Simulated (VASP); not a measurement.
Set up this calculation in VASP 6.6.1, as the native input.

* Task: single point
* Functional: optB86b-vdW
* Potentials or basis: VASP PAW PBE potentials, release 64 (Ga_d, As, F, H)
* Cutoff: 400 eV
* k mesh: 3 × 2 × 1
* Occupations: gaussian, width 0.03 eV
* Spin: no spin polarisation
* Further INCAR settings: LREAL = Auto; ALGO = Fast; EDIFF = 1e-06; NBANDS = 211; ISYM = 0

The structure of Ga20As20HF lies in POSCAR:

```
Ga20As20HF
1.0
    7.9945492681      0.0000000000      0.0000000000
    0.0000000000     11.3060000000      0.0000000000
    0.0000000000      0.0000000000     23.4945492681
Ga As F H
20 20 1 1
Direct
    0.0000000000      0.0000000000      0.1064000000
    0.7497000000      0.2233000000      0.1989000000
    0.2506000000      0.2221000000      0.1994000000
    0.5000000000      0.0000000000      0.1064000000
    0.5000000000      0.9713000000      0.2748000000
    0.2535000000      0.2189000000      0.3726000000
    0.7458000000      0.2151000000      0.3705000000
    0.0002000000      0.9712000000      0.2746000000
    0.0003000000      0.0072000000      0.4304000000
    0.5004000000      0.0082000000      0.4321000000
    0.0000000000      0.5000000000      0.1064000000
    0.7501000000      0.7229000000      0.1992000000
    0.2499000000      0.7229000000      0.1986000000
    0.5000000000      0.5000000000      0.1064000000
    0.5013000000      0.4699000000      0.2754000000
    0.2507000000      0.7249000000      0.3659000000
    0.7495000000      0.7144000000      0.3723000000
    0.9989000000      0.4708000000      0.2749000000
    0.9772000000      0.4980000000      0.4319000000
    0.5260000000      0.4713000000      0.4483000000
    0.0006000000      0.3488000000      0.1871000000
    0.4997000000      0.3493000000      0.1872000000
    0.7500000000      0.1250000000      0.1064000000
    0.2500000000      0.1250000000      0.1064000000
    0.5015000000      0.3466000000      0.3624000000
    0.9973000000      0.3415000000      0.3614000000
    0.2499000000      0.0974000000      0.2839000000
    0.7501000000      0.0961000000      0.2822000000
    0.7514000000      0.1115000000      0.4637000000
    0.2492000000      0.1107000000      0.4645000000
    0.0001000000      0.8489000000      0.1869000000
    0.4999000000      0.8489000000      0.1870000000
    0.7500000000      0.6250000000      0.1064000000
    0.2500000000      0.6250000000      0.1064000000
    0.5038000000      0.8460000000      0.3626000000
    0.9965000000      0.8447000000      0.3617000000
    0.2505000000      0.5955000000      0.2818000000
    0.7497000000      0.5967000000      0.2834000000
    0.7496000000      0.6150000000      0.4667000000
    0.2535000000      0.5856000000      0.4470000000
    0.5067000000      0.3686000000      0.5068000000
    0.2333000000      0.6657000000      0.4987000000
```

The cell was built by a generator and needn't be a form met in nature.

One way to write it, as run:

INCAR

```
PREC = Accurate
ENCUT = 400
EDIFF = 1E-6
ISMEAR = 0
SIGMA = 0.03
LREAL = Auto
LASPH = True
NELM = 60
ALGO = Fast
ISIF = 2
LWAVE = False
LCHARG = False
GGA = MK
LUSE_VDW = True
AGGAC = 0.0
PARAM1 = 0.1234
PARAM2 = 1.0
NBANDS = 211
ISYM = 0
```

KPOINTS

```
Automatic mesh
0
Gamma
  3 2 1
```

Potentials or basis: VASP PAW PBE potentials, release 64 (Ga_d, As, F, H).

Run with:

```bash
$ cat potpaw_PBE.64/Ga_d/POTCAR potpaw_PBE.64/As/POTCAR potpaw_PBE.64/F/POTCAR potpaw_PBE.64/H/POTCAR > POTCAR
$ mpirun -np 8 vasp_std > vasp.out
```

Results of the run:

- Largest force: 1.438 eV/Å
- Band gap on the k mesh: 0.23 eV, direct

Caveat: the PAW data sets were made with another functional, which shifts forces and pressure a little.

Wall time 11 min on 8 MPI ranks on Intel(R) Xeon(R) Platinum 8559C (Emerald Rapids), with other jobs on the host, peak memory 0.97 GiB a rank.
